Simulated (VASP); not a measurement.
AlB3P4, 8 atoms in the cell. Symmetry: I-42m, No. 121, tetragonal system. Conventional cell: a = 4.899 Å, b = 4.899 Å, c = 9.694 Å, α = 90.00°, β = 90.00°, γ = 90.00°. Al (site symmetry -42m) is surrounded by 4 P at 2.06 Å. Around B (site symmetry -42m) lie 4 P at 2.14 Å. B (site symmetry -4) has 4 P at 2.13 Å as nearest neighbours. P (site symmetry m) is surrounded by 1 Al at 2.06 Å and 3 B at 2.13 to 2.14 Å. The cell was built by a generator and needn't be a form met in nature.

```yaml
Program: VASP 6.6.1
Task: relaxation of cell and atoms
Functional: PBE
Potentials_or_basis: VASP PAW PBE potentials, release 64 (Al, B, P)
Cutoff: 520 eV
k_mesh: 4 × 4 × 4
Occupations: gaussian, width 0.15 eV
Spin: no spin polarisation
Further_INCAR_settings: PREC = Normal; ALGO = Fast; EDIFF = 0.0001; IBRION = 2; EDIFFG = -0.08; NSW = 24; ISIF = 3
```

Potentials or basis: VASP PAW PBE potentials, release 64 (Al, B, P).

Command:

```bash
$ cat potpaw_PBE.64/Al/POTCAR potpaw_PBE.64/B/POTCAR potpaw_PBE.64/P/POTCAR > POTCAR
$ mpirun -np 4 vasp_std > vasp.out
```

Hardware: 4 MPI ranks on Intel(R) Xeon(R) Platinum 8488C (Sapphire Rapids), on a shared host.

Task: Estimate the wall time of this run.

Result: Wall time 48 s on 4 MPI ranks on Intel(R) Xeon(R) Platinum 8488C (Sapphire Rapids), on a shared host, peak memory 0.22 GiB a rank. Counts: scf iterations 45, k points 13, ion steps 6.
